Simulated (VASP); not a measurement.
A VASP 6.6.1 single-point calculation on CdCl2

INCAR

```
ENCUT = 520
SIGMA = 0.02
ISIF = 2
NBANDS = 20
LWAVE = .FALSE.
IBRION = -1
LREAL = .FALSE.
LASPH = .TRUE.
LDAUTYPE = 2
LDAUJ = 0 0
LDAU = .TRUE.
LDAUU = 5.0 0
NELM = 57
NSW = 0
GGA = PE
PREC = Accurate
ISMEAR = -1
LDAUL = 2 -1
LCHARG = .FALSE.
EDIFF = 1E-7
LMAXMIX = 4
```

KPOINTS

```
KPOINTS created by Atomic Simulation Environment
0
Gamma
8 8 8
0 0 0
```

POSCAR

```
Cd Cl
 1.0000000000000000
     0.0000000000000000    3.2615262900137894    3.2615262900137894
     3.2615262900137894   -0.0000000000000000    3.2615262900137894
     3.2615262900137894    3.2615262900137894    0.0000000000000000
 Cd  Cl
   1   2
Cartesian
 -0.0000000000000000  0.0000000000000000 -0.0000000000000000
  1.6307631450068945  1.6307631450068945  1.6307631450068945
  4.8922894350206834  4.8922894350206834  4.8922894350206834
```

The recommended PBE PAW datasets give the neutral cell 26 valence electrons.

Command

```
mpirun -np 1 vasp_std
```

How does this run end, and what does it give?

It converged. Results: gap between bands v and c on the k mesh 1.70 eV; least direct gap on the k mesh 2.51 eV; pressure 1.0 GPa. Band v is the last that the valence electrons fill when counted band by band, and c is the next.

OSZICAR

```
N       E                     dE             d eps       ncg     rms          rms(c)
DAV:   1     0.184049242979E+03    0.18405E+03   -0.13186E+04  1184   0.119E+03
DAV:   2     0.404400394737E+01   -0.18001E+03   -0.17422E+03  1444   0.275E+02
DAV:   3    -0.699177215484E+01   -0.11036E+02   -0.11003E+02  1352   0.733E+01
DAV:   4    -0.710213300026E+01   -0.11036E+00   -0.11033E+00  1372   0.771E+00
DAV:   5    -0.710381583833E+01   -0.16828E-02   -0.16828E-02  1424   0.951E-01    0.730E+00
DAV:   6    -0.642518696853E+01    0.67863E+00   -0.12419E+00  1256   0.106E+01    0.603E+00
DAV:   7    -0.639356609665E+01    0.31621E-01   -0.32209E-01  1300   0.363E+00    0.328E+00
DAV:   8    -0.639991730582E+01   -0.63512E-02   -0.48768E-02  1332   0.221E+00    0.371E-01
DAV:   9    -0.639942146215E+01    0.49584E-03   -0.75963E-03  1292   0.891E-01    0.121E-01
DAV:  10    -0.639958073409E+01   -0.15927E-03   -0.71264E-04  1304   0.255E-01    0.669E-02
DAV:  11    -0.639962559067E+01   -0.44857E-04   -0.54568E-05  1312   0.538E-02    0.297E-02
DAV:  12    -0.639963043722E+01   -0.48466E-05   -0.20532E-05  1308   0.289E-02    0.415E-03
DAV:  13    -0.639963019298E+01    0.24425E-06   -0.63921E-07  1404   0.664E-03    0.389E-03
DAV:  14    -0.639963032128E+01   -0.12831E-06   -0.23773E-07  1268   0.282E-03    0.183E-03
DAV:  15    -0.639963019065E+01    0.13063E-06   -0.72538E-08  1036   0.187E-03    0.277E-04
DAV:  16    -0.639963018489E+01    0.57548E-08   -0.51403E-09   724   0.576E-04
   1 F= -.63996302E+01 E0= -.63996302E+01  d E =-.292490E-10
```

On sound settings PBE gives a gap of 1.53 eV on its mesh and a pressure of 1.7 GPa for the intended cell.

Cost: the VASP run behind this (3 atoms in its input) took 41 s (wall time) on one MPI rank of Intel Xeon Platinum 8488C. The host was shared with other jobs.
